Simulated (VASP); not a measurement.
Output of a VASP run:

### OSZICAR
```
       N       E                     dE             d eps       ncg     rms          rms(c)
DAV:   1     0.471060489973E+03    0.47106E+03   -0.21549E+04  2688   0.210E+03
DAV:   2     0.406410197480E+02   -0.43042E+03   -0.42342E+03  2784   0.513E+02
DAV:   3    -0.239591489835E+02   -0.64600E+02   -0.63423E+02  3736   0.204E+02
DAV:   4    -0.262798054816E+02   -0.23207E+01   -0.23191E+01  2872   0.429E+01
DAV:   5    -0.263659406496E+02   -0.86135E-01   -0.86114E-01  3928   0.802E+00    0.126E+01
DAV:   6    -0.216327028282E+02    0.47332E+01   -0.39127E+01  4272   0.466E+01    0.576E+00
DAV:   7    -0.214270101535E+02    0.20569E+00   -0.37025E+00  3392   0.146E+01    0.266E+00
DAV:   8    -0.214373331268E+02   -0.10323E-01   -0.10750E+00  3776   0.763E+00    0.150E+00
DAV:   9    -0.213943528550E+02    0.42980E-01   -0.25858E-01  4248   0.427E+00    0.325E-01
DAV:  10    -0.213965458111E+02   -0.21930E-02   -0.21037E-02  2928   0.913E-01    0.122E-01
DAV:  11    -0.213973698135E+02   -0.82400E-03   -0.17870E-03  3872   0.319E-01    0.568E-02
DAV:  12    -0.213973602659E+02    0.95476E-05   -0.48489E-04  4144   0.165E-01    0.506E-02
DAV:  13    -0.213973382894E+02    0.21976E-04   -0.98137E-05  3904   0.118E-01    0.260E-02
DAV:  14    -0.213973356102E+02    0.26792E-05   -0.85037E-05  4304   0.760E-02    0.730E-03
DAV:  15    -0.213973345154E+02    0.10948E-05   -0.12358E-05  3968   0.340E-02    0.116E-03
DAV:  16    -0.213973346510E+02   -0.13558E-06   -0.11214E-06  3432   0.654E-03    0.119E-03
DAV:  17    -0.213973347761E+02   -0.12503E-06   -0.24807E-07  2240   0.490E-03    0.161E-04
DAV:  18    -0.213973348182E+02   -0.42124E-07   -0.39859E-08  1648   0.183E-03
   1 F= -.21397335E+02 E0= -.21397335E+02  d E =-.157907E-10
```

### OUTCAR
```
------------------------ aborting loop because EDIFF is reached ----------------------------------------
  FORCE on cell =-STRESS in cart. coord.  units (eV):
  Direction    XX          YY          ZZ          XY          YZ          ZX
  --------------------------------------------------------------------------------------
  Total        0.8614715      0.2020573      0.3092373      0.0000000      0.0000000     -0.6726797
  in kB       15.3834286      3.6081676      5.5220974      0.0000000      0.0000000    -12.0121454
  external PRESSURE =       8.1712312 kB  Pullay stress =       0.0000000 kB
  volume of cell :       89.72
      direct lattice vectors                 reciprocal lattice vectors
     4.056656070  0.000000000  0.000000000     0.246508450  0.000000000  0.000000000
     0.000000000  4.056656070  0.000000000     0.000000000  0.246508450  0.000000000
     0.000000000  0.000000000  5.452076886     0.000000000  0.000000000  0.183416342
 POSITION                                       TOTAL-FORCE (eV/Angst)
 -----------------------------------------------------------------------------------
      2.02833      0.00000      4.26065         0.606360      0.000000     -0.265613
      0.00000      2.02833      1.19143         0.111875      0.000000     -0.073799
      2.02833      2.02833      0.00000         0.570389      0.000000     -0.025131
      0.20000      0.00000      0.00000        -1.288624      0.000000      0.364544
 -----------------------------------------------------------------------------------
    total drift:                               -0.000286     -0.000000      0.000012
  FREE ENERGIE OF THE ION-ELECTRON SYSTEM (eV)
  ---------------------------------------------------
  free  energy   TOTEN  =       -21.3973348182 eV

  energy  without entropy=      -21.3973348182  energy(sigma->0) =      -21.39733482
```
(Selected blocks of OUTCAR.)

**POSCAR**
```
PbO
1
    4.0566560701     0.0000000000     0.0000000000
    0.0000000000     4.0566560701    -0.0000000000
    0.0000000000    -0.0000000000     5.4520768857
Pb O
2 2
Direct
  0.5000000000   0.0000000000   0.7814729658
  1.0000000000   0.5000000000   0.2185270342
  0.5000000000   0.5000000000   1.0000000000
  1.0493016900   0.0000000000   1.0000000000
```

Reconstruct the remaining input files.

This is not unique; one that fits is the input of the run itself, PBE GGA, plane waves, VASP's PBE PAW potentials (set 64).

INCAR:
```
# general
SYSTEM  = PbO
PREC    = Accurate
ENCUT   = 600   # plane-wave cut-off (eV)
LREAL   = .FALSE.
LASPH   = .TRUE.   # aspherical one-centre terms

# electronic loop
EDIFF   = 1E-7   # SCF stop (eV)
NELM    = 100   # most electronic steps
ALGO    = Normal
LMAXMIX = 4   # l cut-off of mixed one-centre charges

# smearing
ISMEAR  = 0   # Gaussian
SIGMA   = 0.05

# functional
GGA     = PE   # PBE

# ions
ISIF    = 2   # forces and stress, cell fixed

# output
LWAVE   = .FALSE.
LCHARG  = .FALSE.
```

KPOINTS:
```
Automatic mesh
0
Gamma
6 6 4
0 0 0
```

POTCAR, in this order: Pb_d O (PBE.64 set). Program: vasp_std.

Without a dispersion term in the relaxation, distances and binding between the weakly bound layers, chains or molecules are unreliable, and so is what depends on them.

The compound is PbO in the litharge structure. This cell was strained or had an atom moved on purpose.
